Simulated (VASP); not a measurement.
OSZICAR of a VASP run on Pm (beta-Sn structure strained by 4% along two axes, which lowers the space group to Imma):

### OSZICAR
```
       N       E                     dE             d eps       ncg     rms          rms(c)
DAV:   1     0.863636685351E+02    0.86364E+02   -0.10577E+04  8408   0.123E+03
DAV:   2    -0.715780930969E+01   -0.93521E+02   -0.92830E+02 10563   0.266E+02
DAV:   3    -0.946086664408E+01   -0.23031E+01   -0.22729E+01 11424   0.335E+01
DAV:   4    -0.948360298062E+01   -0.22736E-01   -0.22698E-01  9660   0.406E+00
DAV:   5    -0.948395800245E+01   -0.35502E-03   -0.35501E-03 11529   0.445E-01    0.229E+01
DAV:   6    -0.946038153170E+01    0.23576E-01   -0.49787E-02  9016   0.145E+00    0.136E+01
DAV:   7    -0.946086043402E+01   -0.47890E-03   -0.62385E-02  9744   0.162E+00    0.429E-01
DAV:   8    -0.945967618968E+01    0.11842E-02   -0.63014E-03  9695   0.530E-01    0.725E-02
DAV:   9    -0.945968004305E+01   -0.38534E-05   -0.12354E-04 11522   0.817E-02    0.403E-02
DAV:  10    -0.945967741154E+01    0.26315E-05   -0.76565E-06  9982   0.162E-02    0.227E-02
DAV:  11    -0.945967807658E+01   -0.66504E-06   -0.12635E-06 10388   0.846E-03    0.799E-03
DAV:  12    -0.945967784850E+01    0.22807E-06   -0.87916E-08  7560   0.215E-03    0.108E-03
DAV:  13    -0.945967780800E+01    0.40502E-07   -0.12560E-08  6307   0.853E-04
   1 F= -.94596778E+01 E0= -.94596741E+01  d E =-.110842E-04
```

**Question.** Which electronic solver shows in the log?

**Answer.** It is blocked Davidson (ALGO = Normal, or the opening steps of other solvers). The INCAR had ALGO = Normal.

**Question.** Can the final energy be trusted as converged?

**Answer.** The run converged. It stopped with EDIFF = 1E-7, NELM = 100 (PBEsol GGA, plane waves, VASP's PBE PAW potentials (set 64)). The 4f electrons are frozen in the core of the lanthanide potential, so the 4f levels and their magnetism are missing.

The structure was generated: Pm was put into the beta-Sn type (I4_1/amd), which need not be its known phase. This cell was strained on purpose and not relaxed afterwards.
